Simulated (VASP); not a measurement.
## Which magnetic order does 2 ML Fe on Mo(110), 3 substrate layers take?

Wanted: the lowest of several collinear orders of 2 ML Fe on Mo(110), 3 substrate layers.

Method: LDA, spin-polarised, from parallel moments; plane waves and PAW (Mo, Fe), in the first sound run; inputs show where later runs differ, in VASP 6.6.1.

Most raw output is cut from this account.

**1. The starting structure**

The cell holds 5 atoms: 3 Mo and 2 Fe. Its edges and angles: a = 2.725 Å, b = 2.725 Å, c = 22.517 Å, α = 90.0°, β = 90.0°, γ = 109.5°. It derives from Fe2Mo3 (2 ML Fe on Mo(110), 3 substrate layers), repeated 1×1×1. pseudomorphic film on a typed substrate lattice, hard-sphere layer spacings, unrelaxed, 14 A of vacuum. Vacuum lies along c.

**2. Magnetic order, start order fm, signs ++**

Each run starts from other signs of the moments at the same geometry and cutoff; gentle mixing helps it keep them. Any wave vector in a name is a fraction of the reciprocal vectors of the first cell as typed.

Input file INCAR:

```
SYSTEM = Fe2Mo3
PREC = Normal
ENCUT = 350
EDIFF = 1E-06
NELM = 150
ISMEAR = 1
SIGMA = 0.05
LREAL = .FALSE.
ALGO = Normal
GGA = CA
NBANDS = 33
ISPIN = 2
MAGMOM = 0 0 0 3 3
LASPH = .TRUE.
LMAXMIX = 4
LORBIT = 11
LWAVE = .FALSE.
LCHARG = .TRUE.
KPAR = 2
AMIX = 0.2
BMIX = 1E-04
AMIX_MAG = 0.8
BMIX_MAG = 1E-04
```

Input file POSCAR:

```
Fe2Mo3
1.0
    1.5734150000     -2.2251450000      0.0000000000
    1.5734150000      2.2251450000      0.0000000000
    0.0000000000      0.0000000000     22.5169420000
Mo Fe
3 2
Direct
    0.0000000000      0.0000000000      0.3108770000
    0.5000000000      0.5000000000      0.4096980000
    0.0000000000      0.0000000000      0.5085190000
    0.5000000000      0.5000000000      0.6017020000
    0.0000000000      0.0000000000      0.6891230000
```

Input file KPOINTS:

```
Automatic mesh
0
Gamma
9 9 1
0 0 0
```

The projector-augmented-wave data sets are Mo and Fe (LDA family, release 64).

Run with:

```bash
> mpirun -np 2 vasp_std
```

The job ended after 3.4 min (2 MPI ranks of Intel Xeon Platinum 8259CL at 2.50GHz (Skylake/Cascade Lake), shared host; peak memory 0.43 GiB; 6.8 min of CPU time).

The magnetic state follows from one typed start and may not be the lowest. The data set Mo keeps the semicore shell frozen, which is cheaper and a little less accurate.

Numbers from this step:

```yaml
electronic_cycles: 92
electrons: 34
free_energy_toten: -50.4802 eV
energy_at_zero_smearing: -50.4803 eV
fermi_energy: 0.1587 eV
moment_of_the_cell_from_the_last_line_of_the_log: 2.298 μB
metallic: yes
```

Spin moment in the PAW sphere by atom:

| atom | spin moment in the PAW sphere (μB) |
| --- | --- |
| Mo1 | 0.01 |
| Mo2 | -0.01 |
| Mo3 | -0.05 |
| Fe4 | 2.46 |
| Fe5 | -0.17 |

Force by atom:

```
atom  x (eV/Å)  y (eV/Å)  z (eV/Å)  size
 Mo1      0.00      0.00      1.20  1.20
 Mo2      0.00      0.00     -0.57  0.57
 Mo3      0.00      0.00      0.29  0.29
 Fe4      0.00      0.00      0.84  0.84
 Fe5      0.00      0.00     -1.75  1.75
```

Spin density in the ca plane at fractional y = 0.000, with atoms of Mo and Fe within 0.2 Å of it.

Values in e/Å³, 5 rows by 16 columns, each cell a mean:
```
 0.00  0.00  0.00  0.00  0.00  0.00 -0.01  0.00 -0.02  0.00 -0.01 -0.10  0.03  0.00  0.00  0.00
 0.00  0.00  0.00  0.00  0.00  0.00  0.00  0.00 -0.01  0.00 -0.02  0.00  0.01  0.00  0.00  0.00
 0.00  0.00  0.00  0.00  0.00  0.00  0.00  0.00 -0.01  0.01 -0.01  0.00  0.00  0.00  0.00  0.00
 0.00  0.00  0.00  0.00  0.00  0.00  0.00  0.00 -0.01  0.00 -0.04 -0.03  0.01  0.00  0.00  0.00
 0.00  0.00  0.00  0.00  0.00  0.00 -0.02  0.00 -0.02 -0.01  0.08 -0.06  0.05  0.00  0.00  0.00
```
Columns run along c (16.0 Å, from fractional 0.20 to 0.91 of the cell), rows up along a (2.7 Å). Atoms in or near the plane, at fractional coordinates: Mo at (0.31, 0.00), Mo at (0.51, 0.00), Fe at (0.69, 0.00).

Valence density in the ca plane at fractional y = 0.000, with atoms of Mo and Fe within 0.2 Å of it. It is the smooth field of the valence electrons, not physical close to the nuclei.

Ten steps, logarithmic in the rise over the least value, from '0' (0.0 e/Å³) to '9' (6.9 e/Å³), each cell a mean:
```
00012456543333333455553322234799731000000000
00012455543333333445543322233577521000000000
00012344433333333344433333223344321000000000
00012333333333333333333333322233211000000000
00012334333333333334433333222333221000000000
00012345443333333345443332223455421000000000
00012455543333333455543322234688631000000000
00013566544333333456654322234899841000000000
```
Columns run along c (16.0 Å, from fractional 0.20 to 0.91 of the cell), rows up along a (2.7 Å). Atoms in or near the plane, at fractional coordinates: Mo at (0.31, 0.00), Mo at (0.51, 0.00), Fe at (0.69, 0.00).

The largest moment at the end is 2.46 μB, and the moments of the cell sum to 2.30 μB.

**3. Magnetic order, start order AFM 1, signs +-**

This step: LDA, spin-polarised, from moments of both signs; plane waves and PAW (Mo, Fe) (VASP 6.6.1).

Edit INCAR of step 2 so:

```diff
@@ -12,3 +12,3 @@
 ISPIN = 2
-MAGMOM = 0 0 0 3 3
+MAGMOM = 0 0 0 3 -3
 LASPH = .TRUE.
```

POSCAR is that of step 2.

KPOINTS is that of step 2.

Run with:

```bash
> mpirun -np 2 vasp_std
```

It took 3.1 min on 2 MPI ranks; peak memory 0.43 GiB.

This step gave:

```
electronic cycles                                 : 77
free energy (TOTEN)                               : -51.2788 eV
energy at zero smearing                           : -51.2789 eV
Fermi energy                                      : 0.2593 eV
moment of the cell, from the last line of the log : 5.004 μB
```

Spin moment in the PAW sphere by atom:

```
atom  spin moment in the PAW sphere (μB)
 Mo1                               -0.01
 Mo2                               -0.03
 Mo3                               -0.15
 Fe4                                2.31
 Fe5                                2.80
```

Force by atom:

| atom | x (eV/Å) | y (eV/Å) | z (eV/Å) | size |
| --- | --- | --- | --- | --- |
| Mo1 | 0.00 | 0.00 | 1.19 | 1.19 |
| Mo2 | 0.00 | 0.00 | -0.59 | 0.59 |
| Mo3 | 0.00 | 0.00 | 0.48 | 0.48 |
| Fe4 | 0.00 | 0.00 | 0.41 | 0.41 |
| Fe5 | 0.00 | 0.00 | -1.49 | 1.49 |

Spin density in the ca plane at fractional y = 0.000, with atoms of Mo and Fe within 0.2 Å of it.

Values in e/Å³, 5 rows by 16 columns, each cell a mean:
```
0.0 0.0 0.0 0.0 0.0 0.0 0.0 0.0 0.0 0.0 0.5 1.7 0.1 0.0 0.0 0.0
0.0 0.0 0.0 0.0 0.0 0.0 0.0 0.0 0.0 0.0 0.0 0.1 0.0 0.0 0.0 0.0
0.0 0.0 0.0 0.0 0.0 0.0 0.0 0.0 0.0 0.0 0.0 0.0 0.0 0.0 0.0 0.0
0.0 0.0 0.0 0.0 0.0 0.0 0.0 0.0 0.0 0.0 0.1 0.4 0.0 0.0 0.0 0.0
0.0 0.0 0.0 0.0 0.0 0.0 0.0 0.0 0.0 0.0 0.7 2.4 0.1 0.0 0.0 0.0
```
Columns run along c (16.0 Å, from fractional 0.20 to 0.91 of the cell), rows up along a (2.7 Å). Atoms in or near the plane, at fractional coordinates: Mo at (0.31, 0.00), Mo at (0.51, 0.00), Fe at (0.69, 0.00).

Valence density in the ca plane at fractional y = 0.000, with atoms of Mo and Fe within 0.2 Å of it. It is the smooth field of the valence electrons, not physical close to the nuclei.

Values in e/Å³, 5 rows by 16 columns, each cell a mean:
```
0.0 0.2 0.9 0.5 0.3 0.3 0.6 0.8 0.3 0.2 1.0 3.3 0.1 0.0 0.0 0.0
0.0 0.1 0.5 0.3 0.3 0.3 0.4 0.5 0.2 0.2 0.3 0.5 0.1 0.0 0.0 0.0
0.0 0.1 0.3 0.3 0.3 0.3 0.3 0.3 0.2 0.2 0.2 0.2 0.1 0.0 0.0 0.0
0.0 0.1 0.6 0.4 0.3 0.3 0.4 0.6 0.2 0.2 0.4 1.0 0.1 0.0 0.0 0.0
0.0 0.2 1.0 0.6 0.3 0.3 0.6 0.9 0.3 0.2 1.4 4.8 0.2 0.0 0.0 0.0
```
Columns run along c (16.0 Å, from fractional 0.20 to 0.91 of the cell), rows up along a (2.7 Å). Atoms in or near the plane, at fractional coordinates: Mo at (0.31, 0.00), Mo at (0.51, 0.00), Fe at (0.69, 0.00).

The largest moment at the end is 2.80 μB, and the moments of the cell sum to 5.00 μB.

**4. No spin polarisation**

This step: LDA, no spin polarisation; plane waves and PAW (Mo, Fe) (VASP 6.6.1).

A run without spin shows what magnetism as such gains.

Edit INCAR of step 3 so:

```diff
@@ -10,10 +10,7 @@
 GGA = CA
-NBANDS = 33
-ISPIN = 2
-MAGMOM = 0 0 0 3 -3
+NBANDS = 23
 LASPH = .TRUE.
-LMAXMIX = 4
 LORBIT = 11
 LWAVE = .FALSE.
-LCHARG = .TRUE.
+LCHARG = .FALSE.
 KPAR = 2
```

POSCAR is that of step 3.

KPOINTS is that of step 3.

Run with:

```bash
> mpirun -np 2 vasp_std
```

It took 1.9 min on 2 MPI ranks; peak memory 0.33 GiB.

This run has no spin polarisation, although Fe can carry a moment.

Numbers from this step:

```yaml
electronic_cycles: 112
free_energy_toten: -49.99 eV
energy_at_zero_smearing: -49.99 eV
fermi_energy: 0.1022 eV
```

Force by atom:

| atom | x (eV/Å) | y (eV/Å) | z (eV/Å) | size |
| --- | --- | --- | --- | --- |
| Mo1 | 0.00 | 0.00 | 1.18 | 1.18 |
| Mo2 | 0.00 | 0.00 | -0.57 | 0.57 |
| Mo3 | 0.00 | 0.00 | 0.97 | 0.97 |
| Fe4 | 0.00 | 0.00 | 0.68 | 0.68 |
| Fe5 | 0.00 | 0.00 | -2.26 | 2.26 |

Energy at zero smearing: -49.99139 eV.

**5. Summary**

This step: collinear magnetic orders, LDA; plane waves and PAW (VASP 6.6.1).

Derived from the runs above.

This step gave:

- mean moment in the lowest run: 2.554 μB

Orders, by row:

```csv
order,signs,energy above the lowest (meV/magnetic atom),total moment (μB),mean moment on carriers (μB),gap on the mesh (eV),"signs at the end, of the atoms given a moment"
fm,++,399.3,2.298,1.318,0,+-
afm 1,+-,0,5.004,2.554,0,++
nm,,643.8,0,0,0,-
```

**6. Results**

```yaml
mean_moment_in_the_lowest_run: 2.55 μB
```

In words: The lowest run started as afm 1 and holds 2.55 μB on average over the atoms that were given a moment; the next state, from fm, lies 399.3 meV a magnetic atom higher. The runs hold very different moments, so the differences mix spin states with orders. It ends with the signs ++ and a net moment of 5.00 μB a cell: all moments parallel. The starts fm and afm 1 ended with other signs than typed, or lost moments. On this k mesh the moments and energy differences of a metal are not converged, and no denser mesh was tried, so the order found is tentative. Only these collinear orders were tried, and their comparison leaves spin-orbit coupling out.

[Lines on the potential files, build, host, timing and source positions are cut from VASP's logs without a mark.]

[Logs are printed without paths, hosts, clocks, repeated set-up lines and the standing remarks that a program may print on its own settings, such as how far it seeks lower states.]

[Hosts, paths, dates, database ids (printed as entryN), source tags and the programs' standing remarks are cut or masked in the printed files.]

[Runs that stopped without an error message from VASP are left out.]

[In band tables of VASP the shares of atoms and orbitals are scaled to a sum of 1 inside the atoms' spheres.]
